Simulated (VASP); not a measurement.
OSZICAR of a VASP run on PtTe₂ (1T layered):

OSZICAR:
```
       N       E                     dE             d eps       ncg     rms          rms(c)
DAV:   1     0.105584531059E+03    0.10558E+03   -0.87799E+03  1884   0.117E+03
DAV:   2    -0.116255957940E+01   -0.10675E+03   -0.10394E+03  2308   0.206E+02
DAV:   3    -0.473711121561E+01   -0.35746E+01   -0.35475E+01  2301   0.400E+01
DAV:   4    -0.476583941945E+01   -0.28728E-01   -0.28723E-01  2143   0.401E+00
DAV:   5    -0.476628899142E+01   -0.44957E-03   -0.44955E-03  2315   0.457E-01    0.164E+01
DAV:   6     0.134466796398E+02    0.18213E+02   -0.12831E+01  1860   0.348E+01    0.864E+00
DAV:   7     0.131099987292E+02   -0.33668E+00   -0.29222E+00  1951   0.175E+01    0.238E+00
DAV:   8     0.131319139303E+02    0.21915E-01   -0.99611E-01  1993   0.108E+01    0.229E+00
DAV:   9     0.130299788769E+02   -0.10194E+00   -0.54944E-01  1930   0.835E+00    0.870E-01
DAV:  10     0.130276729897E+02   -0.23059E-02   -0.32850E-02  2035   0.185E+00    0.312E-01
DAV:  11     0.130269380564E+02   -0.73493E-03   -0.42811E-03  2259   0.755E-01    0.928E-02
DAV:  12     0.130268093245E+02   -0.12873E-03   -0.16088E-03  1930   0.441E-01    0.113E-01
DAV:  13     0.130267586548E+02   -0.50670E-04   -0.10740E-03  1958   0.360E-01    0.241E-02
DAV:  14     0.130267576220E+02   -0.10329E-05   -0.72790E-05  2042   0.840E-02    0.262E-02
DAV:  15     0.130267577788E+02    0.15687E-06   -0.74011E-06  2112   0.285E-02    0.109E-02
DAV:  16     0.130267580972E+02    0.31835E-06   -0.11104E-05  1909   0.353E-02    0.368E-03
DAV:  17     0.130267559065E+02   -0.21907E-05   -0.87170E-07  2217   0.972E-03    0.210E-03
DAV:  18     0.130267554452E+02   -0.46132E-06   -0.15866E-07  1042   0.389E-03    0.110E-03
DAV:  19     0.130267547612E+02   -0.68398E-06   -0.43040E-08   993   0.165E-03    0.494E-04
DAV:  20     0.130267552657E+02    0.50450E-06   -0.94231E-09   965   0.108E-03    0.254E-04
DAV:  21     0.130267549459E+02   -0.31981E-06   -0.90633E-09   972   0.900E-04    0.152E-04
DAV:  22     0.130267550261E+02    0.80275E-07   -0.11146E-09   972   0.285E-04
   1 F= 0.13026755E+02 E0= 0.13026605E+02  d E =0.130268E+02
       N       E                     dE             d eps       ncg     rms          rms(c)
DAV:   1     0.130168911908E+02   -0.98638E-02   -0.51864E-01  1888   0.470E+00    0.564E-01
DAV:   2     0.130172647897E+02    0.37360E-03   -0.15815E-02  2049   0.982E-01    0.205E-01
DAV:   3     0.130175639372E+02    0.29915E-03   -0.10102E-03  2309   0.278E-01    0.102E-01
DAV:   4     0.130176725068E+02    0.10857E-03   -0.50350E-04  2077   0.196E-01    0.483E-02
DAV:   5     0.130176708243E+02   -0.16825E-05   -0.10292E-04  2028   0.107E-01    0.208E-02
DAV:   6     0.130176740080E+02    0.31838E-05   -0.15609E-05  2021   0.422E-02    0.138E-02
DAV:   7     0.130176704102E+02   -0.35978E-05   -0.56729E-06  1986   0.262E-02    0.304E-03
DAV:   8     0.130176714422E+02    0.10320E-05   -0.32131E-06  1923   0.196E-02    0.331E-03
DAV:   9     0.130176707486E+02   -0.69364E-06   -0.51530E-07  1888   0.741E-03    0.114E-03
DAV:  10     0.130176707796E+02    0.31050E-07   -0.45888E-08  1000   0.223E-03
   2 F= 0.13017671E+02 E0= 0.13017644E+02  d E =-.908425E-02
       N       E                     dE             d eps       ncg     rms          rms(c)
DAV:   1     0.130130443759E+02   -0.46264E-02   -0.61502E-01  1895   0.511E+00    0.632E-01
DAV:   2     0.130134855534E+02    0.44118E-03   -0.19021E-02  2042   0.108E+00    0.225E-01
DAV:   3     0.130138497379E+02    0.36418E-03   -0.12639E-03  2269   0.314E-01    0.110E-01
DAV:   4     0.130139797602E+02    0.13002E-03   -0.62318E-04  2077   0.219E-01    0.561E-02
DAV:   5     0.130139795831E+02   -0.17709E-06   -0.12987E-04  2035   0.120E-01    0.229E-02
DAV:   6     0.130139832199E+02    0.36369E-05   -0.19710E-05  1979   0.476E-02    0.157E-02
DAV:   7     0.130139790935E+02   -0.41265E-05   -0.75123E-06  2007   0.303E-02    0.318E-03
DAV:   8     0.130139802627E+02    0.11692E-05   -0.42533E-06  1909   0.225E-02    0.400E-03
DAV:   9     0.130139794034E+02   -0.85928E-06   -0.66269E-07  1888   0.839E-03    0.128E-03
DAV:  10     0.130139794281E+02    0.24729E-07   -0.59537E-08  1007   0.256E-03
   3 F= 0.13013979E+02 E0= 0.13014089E+02  d E =-.127756E-01
       N       E                     dE             d eps       ncg     rms          rms(c)
DAV:   1     0.130139516370E+02   -0.27766E-04   -0.43835E-03  1895   0.430E-01    0.530E-02
DAV:   2     0.130139526860E+02    0.10490E-05   -0.13795E-04  2021   0.931E-02    0.188E-02
DAV:   3     0.130139553550E+02    0.26690E-05   -0.95926E-06  2269   0.273E-02    0.920E-03
DAV:   4     0.130139556252E+02    0.27023E-06   -0.45107E-06  2077   0.187E-02    0.478E-03
DAV:   5     0.130139554235E+02   -0.20169E-06   -0.93580E-07  2007   0.101E-02    0.204E-03
DAV:   6     0.130139556405E+02    0.21696E-06   -0.14463E-07  1010   0.416E-03    0.121E-03
DAV:   7     0.130139553315E+02   -0.30899E-06   -0.62069E-08   965   0.277E-03    0.293E-04
DAV:   8     0.130139555056E+02    0.17414E-06   -0.29368E-08   951   0.185E-03    0.317E-04
DAV:   9     0.130139554561E+02   -0.49536E-07   -0.49486E-09   937   0.684E-04
   4 F= 0.13013955E+02 E0= 0.13014075E+02  d E =-.127996E-01
       N       E                     dE             d eps       ncg     rms          rms(c)
DAV:   1     0.130135275359E+02   -0.42797E-03   -0.16461E-02  1881   0.931E-01    0.951E-02
DAV:   2     0.130137780257E+02    0.25049E-03   -0.69858E-04  2126   0.219E-01    0.580E-02
DAV:   3     0.130137977045E+02    0.19679E-04   -0.15640E-04  2084   0.115E-01    0.262E-02
DAV:   4     0.130138082246E+02    0.10520E-04   -0.54244E-05  2154   0.657E-02    0.163E-02
DAV:   5     0.130138075764E+02   -0.64816E-06   -0.10075E-05  1979   0.325E-02    0.476E-03
DAV:   6     0.130138090938E+02    0.15174E-05   -0.35066E-06  1916   0.212E-02    0.358E-03
DAV:   7     0.130138079734E+02   -0.11204E-05   -0.54677E-07  1908   0.823E-03    0.779E-04
DAV:   8     0.130138081736E+02    0.20018E-06   -0.13398E-07   958   0.378E-03    0.490E-04
DAV:   9     0.130138080302E+02   -0.14335E-06   -0.14703E-08   937   0.128E-03    0.442E-04
DAV:  10     0.130138081135E+02    0.83330E-07   -0.29470E-09   930   0.579E-04
   5 F= 0.13013808E+02 E0= 0.13013929E+02  d E =-.147343E-03
```

Question: Which electronic solver shows in the log?

Answer: It is blocked Davidson (ALGO = Normal, or the opening steps of other solvers). The INCAR had ALGO = Normal.

Question: Can the final energy be trusted as converged?

Answer: Self-consistency was reached. It stopped with EDIFF = 1E-7, NELM = 100, NSW = 30 and EDIFFG = -0.01 after 5 ionic steps (MS2 meta-GGA, plane waves, VASP's PBE PAW potentials (set 64)).

The compound is PtTe2 in the 1T layered structure. This cell is one point of a volume scan, at 1.03 of the reference volume. Symmetry was kept, so distortions that lower it aren't found.
